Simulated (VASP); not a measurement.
VASP runs on TiC (rock salt) share one base input (PBE GGA, plane waves, VASP's PBE PAW potentials (set 64)) and change the settings named in each case.

INCAR:
```
ISIF = 2   # forces and stress, cell fixed
ISMEAR = 1
LCHARG = .FALSE.
ALGO = Normal   # blocked Davidson
LWAVE = .FALSE.
EDIFF = 1E-6   # SCF stop (eV)
NELM = 100   # most electronic steps
LASPH = .TRUE.   # aspherical one-centre terms
LMAXMIX = 4
SIGMA = 0.1
SYSTEM = TiC
ENCUT = 520   # plane-wave cut-off (eV)
GGA = PE
PREC = Accurate
LREAL = .FALSE.   # projection in real space or not
```

File POSCAR:
```
TiC
1
    0.0000000000     2.1474670000     2.1819300000
    2.2113730000     0.0000000000     2.1819300000
    2.2113730000     2.1474670000     0.0000000000
Ti C
1 1
Direct
  0.0000000000   0.0000000000   0.0000000000
  0.4802620000   0.5197380000   0.5197380000
```

### KPOINTS
```
kpoints
0
gamma
 13 13 13
```

POTCAR, in this order: Ti_sv C (PBE.64 set). Program: vasp_std.

| change | E(σ→0) (eV/atom) | pressure (GPa) | largest force (eV/Å) | −TS (eV) | irreducible k-points |
|---|---|---|---|---|---|
| base run | -9.3332 | -3.30 | 0.646 | 0.0001 | 343 |
| KPOINTS 3×3×3 Monkhorst-Pack mesh | -9.2314 | -2.10 | 0.284 | -0.0020 | 8 |
| KPOINTS 6×6×6 Monkhorst-Pack mesh | -9.3289 | -3.24 | 0.626 | -0.0005 | 108 |
| KPOINTS 9×9×9 Monkhorst-Pack mesh | -9.3321 | -3.29 | 0.626 | -0.0003 | 125 |
| KPOINTS 11×11×11 Monkhorst-Pack mesh | -9.3330 | -3.28 | 0.625 | 0.0001 | 216 |

Left out are runs that ran out of time, are held back, or changed the cell or the kind of run, fixed moments of cells without a moment, rows past the twelfth, gaps on odd meshes, pressures of charged cells and columns that move by less than the noise.

The compound is TiC in the rock salt structure. The cell was not relaxed at this level, it is distorted from the ideal structure.
